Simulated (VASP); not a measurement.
All values below come from PBE GGA, VASP's PBE PAW potentials (set 64) (plane waves; VASP 6.6.1).

The input files of a VASP run:

File POSCAR:
```
Li2Se
1
    0.0000000000     2.9325950000     2.9325950000
    2.9325950000     0.0000000000     2.9325950000
    2.9325950000     2.9325950000     0.0000000000
Li Se
2 1
Direct
  0.7530620000   0.7385440000   0.7382730000
  0.2185890000   0.2668240000   0.2580750000
  0.0283490000  -0.0053680000   0.0036510000
```

### KPOINTS
```
K-points
0
G
 10 10 10
```

### INCAR
```
! general
SYSTEM =Li2Se
PREC   =Accurate
ENCUT  =400
LREAL  =.False.
LASPH  =.True.

! electronic loop
EDIFF  =1E-03
NELM   =100
ALGO   =Normal
LMAXMIX=4

! smearing
ISMEAR =-1
SIGMA  =0.05

! functional
GGA    =PE

! ions
IBRION =2
NSW    =50
ISIF   =2
EDIFFG =-0.03

! output
LWAVE  =.False.
LCHARG =.False.
```

POTCAR, in this order: Li_sv Se (PBE.64 set). Program: vasp_std.

Predict the energy per atom (σ→0).

```yaml
energy per atom (σ→0): -3.717 eV/atom
```

OSZICAR:
```
...
       N       E                     dE             d eps       ncg     rms          rms(c)
DAV:   1    -0.111493229217E+02   -0.26620E-04   -0.67899E-03 10152   0.896E-01    0.585E-03
DAV:   2    -0.111493276292E+02   -0.47075E-05   -0.43965E-05  5340   0.702E-02
   9 F= -.11149328E+02 E0= -.11149328E+02  d E =-.571485E-02
       N       E                     dE             d eps       ncg     rms          rms(c)
DAV:   1    -0.111496542679E+02   -0.33135E-03   -0.23589E-01 10098   0.508E+00    0.720E-02
DAV:   2    -0.111499547222E+02   -0.30045E-03   -0.32136E-03 12550   0.534E-01
  10 F= -.11149955E+02 E0= -.11149955E+02  d E =-.627093E-03
```

The structure comes from a computed database's Li2Se entry, with its cell rescaled, so the lattice constant here is not the equilibrium one; how it stands against other phases isn't given here. In the starting cell atoms are displaced from their ideal sites. This run relaxes the ions in a fixed cell. The run is one of a series of settings (EDIFF = 1E-03, EDIFFG = -0.03, IBRION = 2, NSW = 50 against the base run), some of them coarse on purpose.
